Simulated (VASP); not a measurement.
Calculation: PBEsol GGA, VASP's PBE PAW potentials (set 64) (plane waves; VASP 6.6.1).

VASP input:

POSCAR:
```
SrMgH4
1
    1.9671094196    -6.6132344533     0.0000000000
    1.9671094196     6.6132344533     0.0000000000
    0.0000000000     0.0000000000     5.5118709818
Sr Mg H
2 2 8
Direct
  0.1503646420   0.8496353580   0.2474134606
  0.8496353580   0.1503646420   0.7474134606
  0.4149321884   0.5850678116   0.2694153752
  0.5850678116   0.4149321884   0.7694153752
  0.3230971356   0.6769028644   0.0088138915
  0.6769028644   0.3230971356   0.5088138915
  0.3064502301   0.6935497699   0.4942438485
  0.6935497699   0.3064502301   0.9942438485
  0.0725619709   0.9274380291   0.7863672920
  0.9274380291   0.0725619709   0.2863672920
  0.5414664882   0.4585335118   0.1927461321
  0.4585335118   0.5414664882   0.6927461321
```

KPOINTS:
```
Automatic mesh
0
Gamma
7 7 5
0 0 0
```

### INCAR
```
SYSTEM = SrMgH4
PREC = Accurate
ENCUT = 400
EDIFF = 1E-7
NELM = 100
ALGO = Normal
LREAL = .FALSE.
LASPH = .TRUE.
ISMEAR = 0
SIGMA = 0.01
GGA = PS
LMAXMIX = 4
LWAVE = .FALSE.
LCHARG = .FALSE.
LCALCPOL = .TRUE.
DIPOL = 0.123 0.137 0.151
ISIF = 2
```

POTCAR, in this order: Sr_sv Mg H (PBE.64 set). Program: vasp_std.

The resulting files:

### OSZICAR
```
       N       E                     dE             d eps       ncg     rms          rms(c)
DAV:   1     0.118459081658E+03    0.11846E+03   -0.12301E+04  2216   0.977E+02
DAV:   2    -0.291166375861E+02   -0.14758E+03   -0.14098E+03  2878   0.224E+02
DAV:   3    -0.401280100555E+02   -0.11011E+02   -0.10978E+02  3641   0.516E+01
DAV:   4    -0.404589256074E+02   -0.33092E+00   -0.33047E+00  3239   0.766E+00
DAV:   5    -0.404642994204E+02   -0.53738E-02   -0.53737E-02  3250   0.844E-01    0.257E+01
DAV:   6    -0.385149602120E+02    0.19493E+01   -0.15837E+00  2719   0.540E+00    0.156E+01
DAV:   7    -0.379382863814E+02    0.57667E+00   -0.27624E+00  2761   0.724E+00    0.244E+00
DAV:   8    -0.379227221580E+02    0.15564E-01   -0.24603E-01  3102   0.217E+00    0.698E-01
DAV:   9    -0.379227791162E+02   -0.56958E-04   -0.13121E-02  2973   0.567E-01    0.479E-01
DAV:  10    -0.379228089940E+02   -0.29878E-04   -0.23584E-03  3333   0.276E-01    0.175E-01
DAV:  11    -0.379227454482E+02    0.63546E-04   -0.69590E-04  2748   0.149E-01    0.907E-02
DAV:  12    -0.379227511245E+02   -0.56762E-05   -0.73041E-05  2883   0.439E-02    0.469E-02
DAV:  13    -0.379227496647E+02    0.14598E-05   -0.14468E-05  2789   0.174E-02    0.144E-02
DAV:  14    -0.379227504684E+02   -0.80374E-06   -0.24042E-06  2928   0.782E-03    0.594E-03
DAV:  15    -0.379227504172E+02    0.51240E-07   -0.15931E-07  2250   0.237E-03
   1 F= -.37922750E+02 E0= -.37922750E+02  d E =-.147908E-43
```

File OUTCAR:
```
------------------------ aborting loop because EDIFF is reached ----------------------------------------
  FORCE on cell =-STRESS in cart. coord.  units (eV):
  Direction    XX          YY          ZZ          XY          YZ          ZX
  --------------------------------------------------------------------------------------
  Total        0.8430588      2.1687313     -1.2227571      0.0000000      0.0000000      0.0000000
  in kB        9.4188304     24.2295219    -13.6608995      0.0000000      0.0000000      0.0000000
  external PRESSURE =       6.6624842 kB  Pullay stress =       0.0000000 kB
  volume of cell :      143.41
      direct lattice vectors                 reciprocal lattice vectors
     1.967109420 -6.613234453  0.000000000     0.254180065 -0.075605969  0.000000000
     1.967109420  6.613234453  0.000000000     0.254180065  0.075605969  0.000000000
     0.000000000  0.000000000  5.511870982     0.000000000  0.000000000  0.181426598
 POSITION                                       TOTAL-FORCE (eV/Angst)
 -----------------------------------------------------------------------------------
      1.96711      4.62444      1.36371         0.000000     -0.076477     -0.053625
      1.96711     -4.62444      4.11965         0.000000      0.076477     -0.053625
      1.96711      1.12515      1.48498         0.000000      0.640409      0.422151
      1.96711     -1.12515      4.24092         0.000000     -0.640409      0.422151
      1.96711      2.33980      0.04858         0.000000      0.008716      0.009522
      1.96711     -2.33980      2.80452         0.000000     -0.008716      0.009522
      1.96711      2.55998      2.72421         0.000000      0.158033     -0.043293
      1.96711     -2.55998      5.48014         0.000000     -0.158033     -0.043293
      1.96711      5.65350      4.33436         0.000000     -0.094357      0.215283
      1.96711     -5.65350      1.57842         0.000000      0.094357      0.215283
      1.96711     -0.54846      1.06239         0.000000     -0.740782     -0.550038
      1.96711      0.54846      3.81833         0.000000      0.740782     -0.550038
 -----------------------------------------------------------------------------------
    total drift:                                0.000000     -0.000000     -0.000559
  FREE ENERGIE OF THE ION-ELECTRON SYSTEM (eV)
  ---------------------------------------------------
  free  energy   TOTEN  =       -37.9227504172 eV

  energy  without entropy=      -37.9227504172  energy(sigma->0) =      -37.92275042

            Ionic dipole moment: p[ion]=(    -4.56369    -2.96273   -21.17510 ) |e| Angst

 Total electronic dipole moment: p[elc]=(     0.00000    -0.00000     0.60144 ) |e| Angst
```
(Selected blocks of OUTCAR.)

### OUTCAR
```
 val. band max:        0.7645995433   @ k =  -0.4286   0.4286   0.0000

 cond. band min:       2.8882429946   @ k =   0.1429   0.0000   0.0000


 Fermi energy:         0.8599602665

 k-point     1 :       0.0000    0.0000    0.0000
  band No.  band energies     occupation
      1     -33.0324      2.00000
      2     -33.0199      2.00000
      3     -15.2374      2.00000
      4     -15.2186      2.00000
      5     -15.1108      2.00000
      6     -15.0959      2.00000
      7     -14.9513      2.00000
      8     -14.9217      2.00000
      9      -5.7260      2.00000
     10      -3.4060      2.00000
     11      -2.2143      2.00000
     12      -2.1104      2.00000
     13      -1.2583      2.00000
     14      -0.5710      2.00000
     15       0.3111      2.00000
     16       0.3249      2.00000
     17       2.9695      0.00000
     18       4.0306      0.00000
     19       5.1308      0.00000
     20       5.3473      0.00000
     21       6.0033      0.00000
     22       6.0350      0.00000
     23       6.6227      0.00000

 k-point     2 :       0.1429    0.0000    0.0000
  band No.  band energies     occupation
      1     -33.0286      2.00000
      2     -33.0173      2.00000
      3     -15.2216      2.00000
      4     -15.2061      2.00000
      5     -15.1071      2.00000
      6     -15.1025      2.00000
      7     -15.0048      2.00000
      8     -14.9888      2.00000
      9      -5.4865      2.00000
     10      -3.2770      2.00000
     11      -2.1706      2.00000
     12      -1.9099      2.00000
     13      -1.2974      2.00000
     14      -0.8263      2.00000
     15      -0.0676      2.00000
     16       0.1970      2.00000
     17       2.8882      0.00000
     18       4.0698      0.00000
     19       4.8313      0.00000
     20       5.5920      0.00000
     21       6.2545      0.00000
     22       6.4624      0.00000
     23       6.5980      0.00000

 k-point     3 :       0.2857    0.0000    0.0000
...
```

The structure comes from a computed database's SrMgH4 entry (Cmc2_1); how it stands against other phases isn't given here. It was relaxed first, and its atoms were then moved halfway towards a centrosymmetric arrangement, as one point on a path for the polarisation. So the forces are large, and the gap and dipole moments belong to this displaced structure, not to the relaxed crystal.
